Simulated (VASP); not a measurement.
All values below come from PBE GGA with D4 dispersion, VASP's PBE PAW potentials (set 64) (plane waves; VASP).

VASP input:

File POSCAR:
```
Cu3Au
1
    3.7340594631     0.0000000000     0.0000000000
   -0.0000000000     3.7340594631     0.0000000000
    0.0000000000    -0.0000000000     3.7340594631
Cu Au
3 1
Direct
  0.0000000000   0.5000000000   0.5000000000
  0.5000000000   0.0000000000   0.5000000000
  0.5000000000   0.5000000000   0.0000000000
  0.0000000000   0.0000000000   0.0000000000
```

### INCAR
```
LREAL=.False.   # projection in real space or not
NELM=100
GGA=PE   # PBE
LCHARG=.True.
ISIF=2   # forces and stress, cell fixed
ALGO=Normal   # blocked Davidson
LEFG=.True.
EDIFF=1E-7   # SCF stop (eV)
ENCUT=520   # plane-wave cut-off (eV)
LASPH=.True.   # aspherical one-centre terms
SYSTEM=Cu3Au
NEDOS=601   # DOS grid
LORBIT=11   # lm-projected
LMAXMIX=6   # l cut-off of mixed one-centre charges
ISMEAR=-5
IVDW=13
PREC=Accurate
LWAVE=.False.
```

KPOINTS:
```
Automatic mesh
0
Gamma
9 9 9
0 0 0
```

POTCAR, in this order: Cu Au (PBE.64 set). Program: vasp_std.

What VASP printed:

OUTCAR:
```
 ion  position               nearest neighbor table
   1  0.000  0.500  0.500-   2 2.64   3 2.64   4 2.64   3 2.64   4 2.64   2 2.64   4 2.64   4 2.64
                             2 2.64   3 2.64   3 2.64   2 2.64
   2  0.500  0.000  0.500-   1 2.64   3 2.64   4 2.64   3 2.64   4 2.64   1 2.64   3 2.64   3 2.64
                             1 2.64   4 2.64   4 2.64   1 2.64
   3  0.500  0.500  0.000-   1 2.64   2 2.64   4 2.64   1 2.64   2 2.64   2 2.64   4 2.64   2 2.64
                             1 2.64   4 2.64   1 2.64   4 2.64
   4  0.000  0.000  0.000-   1 2.64   2 2.64   3 2.64   1 2.64   2 2.64   1 2.64   3 2.64   1 2.64
                             2 2.64   3 2.64   2 2.64   3 2.64
  LATTYP: Found a simple cubic cell.
 ALAT       =     3.7340594631
 Subroutine PRICEL returns:
 Original cell was already a primitive cell.
 Subroutine GETGRP returns: Found 48 space group operations
The static configuration has the point symmetry O_h .
The dynamic configuration has the point symmetry O_h .
 Subroutine INISYM returns: Found 48 space group operations
 Subroutine IBZKPT returns following result:
 Found     35 irreducible k-points:

 Following reciprocal coordinates:
            Coordinates               Weight
  0.000000  0.000000  0.000000      1.000000
  0.111111  0.000000  0.000000      6.000000
  0.222222  0.000000  0.000000      6.000000
  0.333333  0.000000  0.000000      6.000000
  0.444444  0.000000  0.000000      6.000000
  0.111111  0.111111  0.000000     12.000000
  0.222222  0.111111  0.000000     24.000000
  0.333333  0.111111  0.000000     24.000000
  0.444444  0.111111  0.000000     24.000000
  0.222222  0.222222  0.000000     12.000000
  0.333333  0.222222  0.000000     24.000000
  0.444444  0.222222  0.000000     24.000000
  0.333333  0.333333  0.000000     12.000000
  0.444444  0.333333  0.000000     24.000000
  0.444444  0.444444  0.000000     12.000000
  0.111111  0.111111  0.111111      8.000000
  0.222222  0.111111  0.111111     24.000000
  0.333333  0.111111  0.111111     24.000000
  0.444444  0.111111  0.111111     24.000000
  0.222222  0.222222  0.111111     24.000000
  0.333333  0.222222  0.111111     48.000000
  0.444444  0.222222  0.111111     48.000000
  0.333333  0.333333  0.111111     24.000000
  0.444444  0.333333  0.111111     48.000000
  0.444444  0.444444  0.111111     24.000000
  0.222222  0.222222  0.222222      8.000000
  0.333333  0.222222  0.222222     24.000000
  0.444444  0.222222  0.222222     24.000000
  0.333333  0.333333  0.222222     24.000000
  0.444444  0.333333  0.222222     48.000000
  0.444444  0.444444  0.222222     24.000000
  0.333333  0.333333  0.333333      8.000000
  0.444444  0.333333  0.333333     24.000000
  0.444444  0.444444  0.333333     24.000000
  0.444444  0.444444  0.444444      8.000000
   k-points           NKPTS =     35   k-points in BZ     NKDIM =     35   number of bands    NBANDS=     26
   number of dos      NEDOS =    601   number of ions     NIONS =      4
   total plane-waves  NPLWV =  21952
   dimension x,y,z NGX =    28 NGY =   28 NGZ =   28
   dimension x,y,z NGXF=    56 NGYF=   56 NGZF=   56
   ions per type =               3   1
   PREC   = accura    normal or accurate (medium, high low for compatibility)
   ISTART =      0    job   : 0-new  1-cont  2-samecut
   ICHARG =      2    charge: 1-file 2-atom 10-const
   ISPIN  =      1    spin polarized calculation?
   LNONCOLLINEAR =      F non collinear calculations
   LSORBIT =      F    spin-orbit coupling
   INIWAV =      1    electr: 0-lowe 1-rand  2-diag
   ENCUT  =  520.0 eV  38.22 Ry    6.18 a.u.   6.94  6.94  6.94*2*pi/ulx,y,z
   NELM   =    100;   NELMIN=  2; NELMDL= -5     # of ELM steps
   EDIFF  = 0.1E-06   stopping-criterion for ELM
   LREAL  =      F    real-space projection
   NLSPLINE    = F    spline interpolate recip. space projectors
...
```

### OSZICAR
```
       N       E                     dE             d eps       ncg     rms          rms(c)
DAV:   1     0.362036754569E+03    0.36204E+03   -0.20657E+04  1868   0.274E+03
DAV:   2     0.193407678786E+02   -0.34270E+03   -0.33341E+03  1822   0.455E+02
DAV:   3    -0.160544191518E+02   -0.35395E+02   -0.34130E+02  2230   0.182E+02
DAV:   4    -0.172069849494E+02   -0.11526E+01   -0.11431E+01  2554   0.371E+01
DAV:   5    -0.172189328616E+02   -0.11948E-01   -0.11884E-01  2656   0.331E+00    0.158E+01
DAV:   6    -0.156495990299E+02    0.15693E+01   -0.26124E+01  2046   0.117E+02    0.723E+00
DAV:   7    -0.146009434496E+02    0.10487E+01   -0.67478E+00  2232   0.860E+01    0.498E+00
DAV:   8    -0.145867713064E+02    0.14172E-01   -0.46712E-01  2636   0.871E+00    0.329E+00
DAV:   9    -0.145905777936E+02   -0.38065E-02   -0.35807E-01  2820   0.146E+01    0.220E+00
DAV:  10    -0.145564848495E+02    0.34093E-01   -0.17110E-01  2890   0.114E+01    0.139E-01
DAV:  11    -0.145577691782E+02   -0.12843E-02   -0.16237E-02  2406   0.134E+00    0.237E-01
DAV:  12    -0.145574899964E+02    0.27918E-03   -0.38474E-04  2674   0.241E-01    0.997E-02
DAV:  13    -0.145573527046E+02    0.13729E-03   -0.23809E-04  2674   0.173E-01    0.190E-02
DAV:  14    -0.145573444290E+02    0.82756E-05   -0.22194E-05  2434   0.503E-02    0.108E-02
DAV:  15    -0.145573417617E+02    0.26673E-05   -0.74131E-07  1882   0.109E-02    0.390E-03
DAV:  16    -0.145573430922E+02   -0.13305E-05   -0.12365E-07  1030   0.975E-03    0.179E-03
DAV:  17    -0.145573439650E+02   -0.87281E-06   -0.39858E-08  1014   0.426E-03    0.204E-04
DAV:  18    -0.145573443478E+02   -0.38273E-06   -0.44094E-08  1002   0.199E-03    0.575E-04
DAV:  19    -0.145573442560E+02    0.91789E-07   -0.70197E-09   994   0.120E-03
   1 F= -.16863478E+02 E0= -.16863478E+02  d E =0.000000E+00
```

File OUTCAR:
```
------------------------ aborting loop because EDIFF is reached ----------------------------------------
  Edisp (eV):   -2.30613
  FORCE on cell =-STRESS in cart. coord.  units (eV):
  Direction    XX          YY          ZZ          XY          YZ          ZX
  --------------------------------------------------------------------------------------
  Total      -0.15523    -0.15523    -0.15523    -0.00000     0.00000    -0.00000
  in kB      -4.77671    -4.77671    -4.77671    -0.00000     0.00000    -0.00000
  external pressure =       -4.78 kB  Pullay stress =        0.00 kB
  volume of cell :       52.06
      direct lattice vectors                 reciprocal lattice vectors
     3.734059463  0.000000000  0.000000000     0.267805055  0.000000000  0.000000000
     0.000000000  3.734059463  0.000000000     0.000000000  0.267805055  0.000000000
     0.000000000  0.000000000  3.734059463     0.000000000  0.000000000  0.267805055
  FREE ENERGIE OF THE ION-ELECTRON SYSTEM (eV)
  ---------------------------------------------------
  free  energy   TOTEN  =       -16.8634781133 eV

  energy  without entropy=      -16.8634781133  energy(sigma->0) =      -16.86347811

 total charge

# of ion       s       p       d       tot
------------------------------------------
    1        0.418   0.355   9.200   9.973
    2        0.418   0.355   9.200   9.973
    3        0.418   0.355   9.200   9.973
    4        0.652   0.492   8.665   9.808
--------------------------------------------------
tot          1.905   1.556  36.266  39.727

 Electric field gradients after diagonalization (V/A^2)
 (convention: |V_zz| > |V_xx| > |V_yy|)
----------------------------------------------------------------------
 ion       V_xx      V_yy      V_zz     asymmetry (V_yy - V_xx)/ V_zz
----------------------------------------------------------------------
   1      -9.856    -9.856    19.713       0.000
   2      -9.856    -9.856    19.713       0.000
   3      -9.856    -9.856    19.713       0.000
   4       0.000     0.000    -0.000       0.227
```
(Selected blocks of OUTCAR.)

OUTCAR:
```
 val. band max:        8.6600259456   @ k =   0.2222   0.2222   0.0000

 cond. band min:       8.5118416342   @ k =   0.3333   0.3333   0.0000


 Fermi energy:         8.4801107312

 k-point     1 :       0.0000    0.0000    0.0000
  band No.  band energies     occupation
      1      -1.3104      2.00000
      2       1.9405      2.00000
      3       1.9405      2.00000
      4       2.7774      2.00000
      5       2.7774      2.00000
      6       2.7774      2.00000
      7       3.8079      2.00000
      8       5.2709      2.00000
      9       5.2709      2.00000
     10       5.2709      2.00000
     11       6.1388      2.00000
     12       6.1388      2.00000
     13       6.7358      2.00000
     14       6.7747      2.00000
     15       6.7747      2.00000
     16       6.8850      2.00000
     17       6.8850      2.00000
     18       6.8850      2.00000
     19       7.0281      2.00000
     20       7.0281      2.00000
     21       7.0281      2.00000
     22       9.6793      0.00000
     23       9.6793      0.00000
     24       9.6793      0.00000
     25      14.4783      0.00000
     26      16.0590      0.00000

 k-point     2 :       0.1111    0.0000    0.0000
  band No.  band energies     occupation
      1      -1.1604      2.00000
      2       1.9965      2.00000
      3       2.0133      2.00000
      4       2.8080      2.00000
      5       2.8138      2.00000
      6       2.8138      2.00000
      7       3.8446      2.00000
      8       5.2306      2.00000
      9       5.3001      2.00000
     10       5.3001      2.00000
     11       6.0876      2.00000
     12       6.1568      2.00000
     13       6.6550      2.00000
     14       6.6550      2.00000
     15       6.6904      2.00000
     16       6.7104      2.00000
     17       6.7434      2.00000
     18       6.8787      2.00000
     19       6.8787      2.00000
     20       6.8851      2.00000
     21       7.0279      2.00000
     22       8.8527      0.22259
...
```

For a metal the tetrahedron method with Blöchl corrections gives inexact stress and forces. Unless said otherwise, spin-orbit coupling is left out, though it shifts the bands of the heavy elements here.

The compound is Cu3Au in the L1_2 structure. It was relaxed first.
